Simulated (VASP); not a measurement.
All values below come from r2SCAN meta-GGA, VASP's PBE PAW potentials (set 64) (plane waves; VASP).

The input files of a VASP run:

INCAR:
```
# general
SYSTEM =GeSe
PREC   =Accurate
ENCUT  =400
LREAL  =.FALSE.
LASPH  =.TRUE.

# electronic loop
EDIFF  =1E-7
NELM   =100
ALGO   =Normal   # blocked Davidson
LMAXMIX=4   # l cut-off of mixed one-centre charges
LMIXTAU=.TRUE.

# smearing
ISMEAR =-5   # tetrahedra, Bloechl

# functional
METAGGA=R2SCAN

# ions
ISIF   =2

# output
LWAVE  =.FALSE.
LCHARG =.FALSE.
LORBIT =11   # lm-projected
NEDOS  =601   # DOS grid

# other
LEFG   =.TRUE.
```

**KPOINTS_OPT**
```
k-points along high-symmetry lines
5
Line-mode
Reciprocal
  0.000000   0.000000   0.000000 ! GAMMA
  0.500000   0.000000   0.000000 ! X

  0.500000   0.000000   0.000000 ! X
  0.500000   0.500000   0.000000 ! S

  0.500000   0.500000   0.000000 ! S
  0.000000   0.500000   0.000000 ! Y

  0.000000   0.500000   0.000000 ! Y
  0.000000   0.000000   0.000000 ! GAMMA

  0.000000   0.000000   0.000000 ! GAMMA
  0.000000   0.000000   0.500000 ! Z

  0.000000   0.000000   0.500000 ! Z
  0.500000   0.000000   0.500000 ! U

  0.500000   0.000000   0.500000 ! U
  0.500000   0.500000   0.500000 ! R

  0.500000   0.500000   0.500000 ! R
  0.000000   0.500000   0.500000 ! T

  0.000000   0.500000   0.500000 ! T
  0.000000   0.000000   0.500000 ! Z

  0.500000   0.000000   0.000000 ! X
  0.500000   0.000000   0.500000 ! U

  0.000000   0.500000   0.000000 ! Y
  0.000000   0.500000   0.500000 ! T

  0.500000   0.500000   0.000000 ! S
  0.500000   0.500000   0.500000 ! R
```

### KPOINTS
```
Automatic mesh
0
Gamma
3 7 6
0 0 0
```

POSCAR:
```
GeSe
1
   11.1960980359     0.0000000000     0.0000000000
    0.0000000000     3.8245988249    -0.0000000000
    0.0000000000     0.0000000000     4.5758028055
Ge Se
4 4
Direct
  0.1286606160   0.2500000000   0.1156228708
  0.8713393840   0.7500000000   0.8843771292
  0.3713393840   0.7500000000   0.6156228708
  0.6286606160   0.2500000000   0.3843771292
  0.8506572457   0.2500000000   0.5136475757
  0.1493427543   0.7500000000   0.4863524243
  0.6493427543   0.7500000000   0.0136475757
  0.3506572457   0.2500000000   0.9863524243
```

POTCAR, in this order: Ge_d Se (PBE.64 set). Program: vasp_std.

Problem. What will the output report for the number of irreducible k-points (NKPTS), number of bands (NBANDS), largest plane-wave count, number of space-group operations, FFT grid (NGX, NGY, NGZ)?

Solution. 
```yaml
number of irreducible k-points (NKPTS): 32
number of bands (NBANDS): 48
largest_plane_wave_count: 3587
number_of_space_group_operations: 8
FFT grid (NGX, NGY, NGZ): 80 × 28 × 30
```

The structure comes from a computed database's GeSe entry (Pnma); how it stands against other phases isn't given here. It was relaxed first.
